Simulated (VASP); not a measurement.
All values below come from PBE GGA with D3 dispersion (zero damping), VASP's PBE PAW potentials (set 64) (plane waves; VASP 6.6.1).

A VASP calculation is set up with these files.

POSCAR:
```
PtTe2
1
    2.0148797380    -3.4898736927     0.0000000000
    2.0148797380     3.4898736927     0.0000000000
    0.0000000000     0.0000000000     4.9809140056
Te Pt
2 1
Direct
  0.3333330000   0.6666670000   0.2686069014
  0.6666670000   0.3333330000   0.7313930986
  1.0000000000   0.0000000000   0.0000000000
```

### KPOINTS
```
Automatic mesh
0
Gamma
9 9 6
0 0 0
```

### INCAR
```
SYSTEM=PtTe2
PREC=Accurate; ENCUT=520; LREAL=.False.
LASPH=.True.
EDIFF=1E-7; NELM=100; ALGO=Normal
LMAXMIX=6
ISMEAR=1; SIGMA=0.1
GGA=PE; IVDW=11
IBRION=2; NSW=30; ISIF=4
EDIFFG=-0.01
LWAVE=.False.; LCHARG=.False.
```

POTCAR, in this order: Te Pt (PBE.64 set). Program: vasp_std.

The resulting files:

OUTCAR:
```
 ion  position               nearest neighbor table
   1  0.333  0.667  0.269-   3 2.68   3 2.68   3 2.68   2 3.28   2 3.28   2 3.28   2 3.55   2 3.55
                             2 3.55
   2  0.667  0.333  0.731-   3 2.68   3 2.68   3 2.68   1 3.28   1 3.28   1 3.28   1 3.55   1 3.55
                             1 3.55
   3  0.000  0.000  0.000-   1 2.68   2 2.68   2 2.68   1 2.68   2 2.68   1 2.68
  LATTYP: Found a hexagonal cell.
 ALAT       =     4.0297591429
 C/A-ratio  =     1.2360326831
 Subroutine PRICEL returns:
 Original cell was already a primitive cell.
 Subroutine GETGRP returns: Found 12 space group operations
The static configuration has the point symmetry D_3d.
The dynamic configuration has the point symmetry D_3d.
 Subroutine INISYM returns: Found 12 space group operations
 Subroutine IBZKPT returns following result:
 Found     62 irreducible k-points:

 Following reciprocal coordinates:
            Coordinates               Weight
  0.000000  0.000000  0.000000      1.000000
  0.111111  0.000000  0.000000      6.000000
  0.222222  0.000000  0.000000      6.000000
  0.333333  0.000000  0.000000      6.000000
  0.444444  0.000000  0.000000      6.000000
  0.111111  0.111111  0.000000      6.000000
  0.222222  0.111111  0.000000     12.000000
  0.333333  0.111111  0.000000     12.000000
  0.444444  0.111111  0.000000      6.000000
  0.222222  0.222222  0.000000      6.000000
  0.333333  0.222222  0.000000     12.000000
  0.333333  0.333333  0.000000      2.000000
  0.000000  0.000000  0.166667      2.000000
  0.111111  0.000000  0.166667      6.000000
  0.000000  0.111111  0.166667      6.000000
  0.222222  0.000000  0.166667      6.000000
  0.000000  0.222222  0.166667      6.000000
  0.333333  0.000000  0.166667      6.000000
  0.000000  0.333333  0.166667      6.000000
  0.444444  0.000000  0.166667      6.000000
...
```

### OSZICAR
```
       N       E                     dE             d eps       ncg     rms          rms(c)
DAV:   1     0.108442444856E+03    0.10844E+03   -0.94804E+03  1884   0.125E+03
DAV:   2    -0.946863097336E+01   -0.11791E+03   -0.11482E+03  2385   0.220E+02
DAV:   3    -0.137448847303E+02   -0.42763E+01   -0.42254E+01  2245   0.443E+01
DAV:   4    -0.137998404306E+02   -0.54956E-01   -0.54919E-01  2406   0.544E+00
DAV:   5    -0.138007811378E+02   -0.94071E-03   -0.94070E-03  2316   0.619E-01    0.141E+01
DAV:   6    -0.135593987887E+02    0.24138E+00   -0.22238E+00  1937   0.138E+01    0.938E+00
DAV:   7    -0.134682478730E+02    0.91151E-01   -0.58502E-01  1916   0.776E+00    0.396E+00
DAV:   8    -0.134437064412E+02    0.24541E-01   -0.69914E-02  2035   0.242E+00    0.922E-01
DAV:   9    -0.134420874382E+02    0.16190E-02   -0.92302E-03  2091   0.871E-01    0.406E-01
DAV:  10    -0.134421566417E+02   -0.69204E-04   -0.12134E-03  2169   0.254E-01    0.846E-02
DAV:  11    -0.134421401352E+02    0.16507E-04   -0.19904E-04  2119   0.122E-01    0.449E-02
DAV:  12    -0.134421435069E+02   -0.33717E-05   -0.12772E-05  2154   0.281E-02    0.397E-02
DAV:  13    -0.134421421919E+02    0.13150E-05   -0.44701E-06  2077   0.164E-02    0.659E-03
DAV:  14    -0.134421418785E+02    0.31338E-06   -0.17728E-06  2294   0.110E-02    0.939E-04
DAV:  15    -0.134421419441E+02   -0.65618E-07   -0.63963E-08  1091   0.193E-03
   1 F= -.14760045E+02 E0= -.14760301E+02  d E =-.147600E+02
       N       E                     dE             d eps       ncg     rms          rms(c)
DAV:   1    -0.134424289773E+02   -0.28710E-03   -0.17828E-01  1916   0.266E+00    0.297E-01
DAV:   2    -0.134425355694E+02   -0.10659E-03   -0.50254E-03  2049   0.483E-01    0.133E-01
DAV:   3    -0.134424516035E+02    0.83966E-04   -0.14619E-04  2655   0.928E-02    0.802E-02
DAV:   4    -0.134424213781E+02    0.30225E-04   -0.82271E-05  2126   0.683E-02    0.195E-02
DAV:   5    -0.134424210595E+02    0.31855E-06   -0.10306E-05  1944   0.219E-02    0.834E-03
DAV:   6    -0.134424208334E+02    0.22613E-06   -0.39259E-07  2280   0.456E-03    0.459E-03
DAV:   7    -0.134424207501E+02    0.83314E-07   -0.64843E-08  1049   0.211E-03
   2 F= -.14763393E+02 E0= -.14763571E+02  d E =-.334769E-02
       N       E                     dE             d eps       ncg     rms          rms(c)
DAV:   1    -0.134410853705E+02    0.13355E-02   -0.61417E-02  1909   0.156E+00    0.176E-01
DAV:   2    -0.134411219049E+02   -0.36534E-04   -0.17421E-03  2049   0.284E-01    0.766E-02
DAV:   3    -0.134410919132E+02    0.29992E-04   -0.50921E-05  2654   0.549E-02    0.461E-02
DAV:   4    -0.134410805029E+02    0.11410E-04   -0.27813E-05  2119   0.398E-02    0.114E-02
DAV:   5    -0.134410802332E+02    0.26970E-06   -0.35343E-06  1944   0.129E-02    0.495E-03
DAV:   6    -0.134410800771E+02    0.15604E-06   -0.13680E-07  1448   0.293E-03    0.260E-03
DAV:   7    -0.134410800392E+02    0.37895E-07   -0.25830E-08   993   0.147E-03
   3 F= -.14763872E+02 E0= -.14763949E+02  d E =-.382677E-02
```

OUTCAR:
```
------------------------ aborting loop because EDIFF is reached ----------------------------------------
 Edisp (eV)   -1.32279
  FORCE on cell =-STRESS in cart. coord.  units (eV):
  Direction    XX          YY          ZZ          XY          YZ          ZX
  --------------------------------------------------------------------------------------
  Total       1.24365     1.24365     1.20553     0.00000     0.00000     0.00000
  in kB      28.44522    28.44522    27.57336     0.00000     0.00000     0.00000
  external pressure =       28.15 kB  Pullay stress =        0.00 kB
  volume of cell :       70.05
      direct lattice vectors                 reciprocal lattice vectors
     2.019216599 -3.497385323  0.000000000     0.247620785 -0.142963944 -0.000000000
     2.019216599  3.497385323 -0.000000000     0.247620785  0.142963944 -0.000000000
     0.000000000  0.000000000  4.959541075     0.000000000  0.000000000  0.201631559
  FREE ENERGIE OF THE ION-ELECTRON SYSTEM (eV)
  ---------------------------------------------------
  free  energy   TOTEN  =       -14.7638719538 eV

  energy  without entropy=      -14.7641036616  energy(sigma->0) =      -14.76394919

 reached required accuracy - stopping structural energy minimisation
```
(Selected blocks of OUTCAR.)

File CONTCAR:
```
PtTe2
   1.00000000000000
     2.0192165990109294   -3.4973853233143264    0.0000000000000000
     2.0192165990109294    3.4973853233143264   -0.0000000000000000
     0.0000000000000000    0.0000000000000000    4.9595410752484970
  Te              Pt
     2     1
Direct
     0.3333330000000032    0.6666669999999968    0.2718661420014377
     0.6666669999999968    0.3333330000000032    0.7281338579985623
     0.0000000000000000    0.0000000000000000    0.0000000000000000
```

The compound is PtTe2 in the 1T layered structure. This cell is one point of a volume scan, at 0.97 of the reference volume. Symmetry was kept, so distortions that lower it aren't found.
